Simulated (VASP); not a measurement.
These are PBE GGA with spin-orbit coupling, VASP's PBE PAW potentials (set 64) (plane waves; VASP) values and carry that method's errors.

VASP input:

**INCAR**
```
# general
SYSTEM     = CoSi2
PREC       = Accurate
ENCUT      = 400
LREAL      = .False.
LASPH      = .True.

# electronic loop
EDIFF      = 1E-6
NELM       = 100
ALGO       = Normal
LMAXMIX    = 4

# smearing
ISMEAR     = 1
SIGMA      = 0.1

# functional
GGA        = PE
GGA_COMPAT = .False.

# spin
MAGMOM     = 9*0
LSORBIT    = .True.

# ions
ISIF       = 2

# output
LWAVE      = .False.
LCHARG     = .False.
```

File KPOINTS:
```
Automatic mesh
0
gamma
 8 8 8
0 0 0
```

### POSCAR
```
CoSi2
1
    0.0000000000     2.6800000000     2.6800000000
    2.6800000000     0.0000000000     2.6800000000
    2.6800000000     2.6800000000     0.0000000000
Co Si
1 2
Direct
  0.0000000000   0.0000000000   0.0000000000
  0.2500000000   0.2500000000   0.2500000000
  0.7500000000   0.7500000000   0.7500000000
```

POTCAR, in this order: Co Si (PBE.64 set). Program: vasp_ncl.

Output

**OUTCAR**
```
 ion  position               nearest neighbor table
   1  0.000  0.000  0.000-   2 2.32   3 2.32   3 2.32   3 2.32   3 2.32   2 2.32   2 2.32   2 2.32
  LATTYP: Found a face centered cubic cell.
 ALAT       =     5.3600000000
 Subroutine PRICEL returns:
 Original cell was already a primitive cell.
 Subroutine GETGRP returns: Found 48 space group operations
The static configuration has the point symmetry O_h .
The dynamic configuration has the point symmetry O_h .
The overall configuration has the point symmetry O_h .
 Subroutine INISYM returns: Found 48 space group operations
 Subroutine IBZKPT returns following result:
 Found     29 irreducible k-points:

 Following reciprocal coordinates:
            Coordinates               Weight
  0.000000  0.000000  0.000000      1.000000
  0.125000  0.000000  0.000000      8.000000
  0.250000  0.000000  0.000000      8.000000
  0.375000  0.000000  0.000000      8.000000
  0.500000  0.000000  0.000000      4.000000
  0.125000  0.125000  0.000000      6.000000
  0.250000  0.125000  0.000000     24.000000
  0.375000  0.125000  0.000000     24.000000
  0.500000  0.125000  0.000000     24.000000
 -0.375000  0.125000  0.000000     24.000000
 -0.250000  0.125000  0.000000     24.000000
 -0.125000  0.125000  0.000000     12.000000
  0.250000  0.250000  0.000000      6.000000
  0.375000  0.250000  0.000000     24.000000
  0.500000  0.250000  0.000000     24.000000
 -0.375000  0.250000  0.000000     24.000000
 -0.250000  0.250000  0.000000     12.000000
  0.375000  0.375000  0.000000      6.000000
  0.500000  0.375000  0.000000     24.000000
 -0.375000  0.375000  0.000000     12.000000
  0.500000  0.500000  0.000000      3.000000
  0.375000  0.250000  0.125000     24.000000
  0.500000  0.250000  0.125000     48.000000
 -0.375000  0.250000  0.125000     24.000000
  0.500000  0.375000  0.125000     24.000000
 -0.375000  0.375000  0.125000     48.000000
 -0.250000  0.375000  0.125000     24.000000
 -0.375000  0.500000  0.125000     12.000000
 -0.250000  0.500000  0.250000      6.000000
   k-points           NKPTS =     29   k-points in BZ     NKDIM =     29   number of bands    NBANDS=     24
   number of dos      NEDOS =    301   number of ions     NIONS =      3
   total plane-waves  NPLWV =  21952
   dimension x,y,z NGX =    28 NGY =   28 NGZ =   28
   dimension x,y,z NGXF=    56 NGYF=   56 NGZF=   56
   ions per type =               1   2
   PREC   = accura    normal or accurate (medium, high low for compatibility)
   ISTART =      0    job   : 0-new  1-cont  2-samecut
   ICHARG =      2    charge: 1-file 2-atom 10-const
   ISPIN  =      1    spin polarized calculation?
   LNONCOLLINEAR =      T non collinear calculations
   LSORBIT =      T    spin-orbit coupling
   INIWAV =      1    electr: 0-lowe 1-rand  2-diag
   ENCUT  =  400.0 eV  29.40 Ry    5.42 a.u.   6.18  6.18  6.18*2*pi/ulx,y,z
   NELM   =    100;   NELMIN=  2; NELMDL= -5     # of ELM steps
   EDIFF  = 0.1E-05   stopping-criterion for ELM
   LREAL  =      F    real-space projection
   NLSPLINE    = F    spline interpolate recip. space projectors
   LMAXMIX     =    4 max onsite mixed and CHGCAR
   VOSKOWN=      0    Vosko Wilk Nusair interpolation
   EDIFFG = 0.1E-04   stopping-criterion for IOM
   NSW    =      0    number of steps for IOM
   NBLOCK =      1;   KBLOCK =      1    inner block; outer block
   IBRION =     -1    ionic relax: 0-MD 1-quasi-New 2-CG
   NFREE  =      0    steps in history (QN), initial steepest desc. (CG)
   ISIF   =      2    stress and relaxation
   ISYM   =      2    0-nonsym 1-usesym 2-fastsym
   TEIN   =    0.0    initial temperature
   TEBEG  =    0.0;   TEEND  =   0.0 temperature during run
   SMASS  =  -3.00    Nose mass-parameter (am)
...
```

File OSZICAR:
```
       N       E                     dE             d eps       ncg     rms          rms(c)
DAV:   1     0.816194242185E+02    0.81619E+02   -0.59326E+03  1392   0.116E+03
DAV:   2    -0.152211889079E+02   -0.96841E+02   -0.91397E+02  1408   0.274E+02
DAV:   3    -0.205559599814E+02   -0.53348E+01   -0.51540E+01  1832   0.750E+01
DAV:   4    -0.207183591472E+02   -0.16240E+00   -0.16180E+00  1744   0.129E+01
DAV:   5    -0.207252358459E+02   -0.68767E-02   -0.68750E-02  1952   0.242E+00    0.144E+01
DAV:   6    -0.244686501038E+02   -0.37434E+01   -0.37726E+01  1800   0.138E+02    0.182E+01
DAV:   7    -0.192377887148E+02    0.52309E+01   -0.15721E+01  1776   0.110E+02    0.393E+00
DAV:   8    -0.193565662225E+02   -0.11878E+00   -0.20776E+00  1880   0.123E+01    0.241E+00
DAV:   9    -0.193010541245E+02    0.55512E-01   -0.17837E-01  1872   0.922E+00    0.655E-01
DAV:  10    -0.193008095075E+02    0.24462E-03   -0.94895E-03  1760   0.112E+00    0.263E-01
DAV:  11    -0.193007587841E+02    0.50723E-04   -0.79746E-04  2048   0.533E-01    0.729E-02
DAV:  12    -0.193007621448E+02   -0.33606E-05   -0.74901E-05  2144   0.142E-01    0.376E-02
DAV:  13    -0.193007758666E+02   -0.13722E-04   -0.67651E-05  1696   0.131E-01    0.134E-02
DAV:  14    -0.193007757922E+02    0.74432E-07   -0.33902E-06  1744   0.363E-02
   1 F= -.19300776E+02 E0= -.19300734E+02  d E =-.126433E-03  mag=     0.0000    -0.0000    -0.0000
```

File OUTCAR:
```
------------------------ aborting loop because EDIFF is reached ----------------------------------------
  FORCE on cell =-STRESS in cart. coord.  units (eV):
  Direction    XX          YY          ZZ          XY          YZ          ZX
  --------------------------------------------------------------------------------------
  Total       -0.1055070     -0.1055070     -0.1055070     -0.0000000      0.0000000     -0.0000000
  in kB       -4.3909393     -4.3909393     -4.3909393     -0.0000000      0.0000000     -0.0000000
  external PRESSURE =      -4.3909393 kB  Pullay stress =       0.0000000 kB
  volume of cell :       38.50
      direct lattice vectors                 reciprocal lattice vectors
     0.000000000  2.680000000  2.680000000    -0.186567164  0.186567164  0.186567164
     2.680000000  0.000000000  2.680000000     0.186567164 -0.186567164  0.186567164
     2.680000000  2.680000000  0.000000000     0.186567164  0.186567164 -0.186567164
 POSITION                                       TOTAL-FORCE (eV/Angst)
 -----------------------------------------------------------------------------------
      0.00000      0.00000      0.00000         0.000000     -0.000000      0.000000
      1.34000      1.34000      1.34000         0.000000      0.000000      0.000000
      4.02000      4.02000      4.02000        -0.000000     -0.000000     -0.000000
 -----------------------------------------------------------------------------------
    total drift:                               -0.000000      0.000000      0.000000
  FREE ENERGIE OF THE ION-ELECTRON SYSTEM (eV)
  ---------------------------------------------------
  free  energy   TOTEN  =       -19.3007757922 eV

  energy  without entropy=      -19.3006493590  energy(sigma->0) =      -19.30073365

 Ion:    1  E_soc:     -0.0130163

 Ion:    2  E_soc:     -0.0003533

 Ion:    3  E_soc:     -0.0003533
```
(Selected blocks of OUTCAR.)

**OUTCAR**
```
 val. band max:        9.9114668812   @ k =   0.5000   0.2500   0.1250

 cond. band min:      10.0494544762   @ k =  -0.3750   0.1250   0.0000


 Fermi energy:        10.0312354632

 k-point     1 :       0.0000    0.0000    0.0000
  band No.  band energies     occupation
      1      -3.0459      1.00000
      2      -3.0459      1.00000
      3       5.9913      1.00000
      4       5.9913      1.00000
      5       5.9913      1.00000
      6       5.9913      1.00000
      7       6.0213      1.00000
      8       6.0213      1.00000
      9       8.1783      1.00000
     10       8.1783      1.00000
     11       8.1783      1.00000
     12       8.1783      1.00000
     13      10.7937     -0.00000
     14      10.7937     -0.00000
     15      13.4228      0.00000
     16      13.4228      0.00000
     17      13.4561      0.00000
     18      13.4561      0.00000
     19      13.4569      0.00000
     20      13.4733      0.00000
     21      13.5556      0.00000
     22      13.5566      0.00000
     23      13.5566      0.00000
     24      13.5566      0.00000

 k-point     2 :       0.1250    0.0000    0.0000
  band No.  band energies     occupation
      1      -2.8095      1.00000
      2      -2.8095      1.00000
      3       5.4301      1.00000
      4       5.4301      1.00000
      5       6.0715      1.00000
      6       6.0715      1.00000
      7       6.0964      1.00000
      8       6.0964      1.00000
      9       8.1074      1.00000
     10       8.1074      1.00000
     11       8.1175      1.00000
     12       8.1175      1.00000
     13      10.7208     -0.00000
     14      10.7208     -0.00000
     15      11.7442     -0.00000
     16      11.7442     -0.00000
     17      12.3613      0.00000
     18      12.3613      0.00000
     19      12.3949      0.00000
     20      12.3949      0.00000
     21      14.4782      0.00000
     22      14.4782      0.00000
     23      14.4928      0.00000
     24      14.4928      0.00000
...
```

The compound is CoSi2 in the fluorite structure. It is a metal: the "val. band max" and "cond. band min" lines only give the mesh levels next to the Fermi energy, not the edges of a gap. The cell was not relaxed at this level.
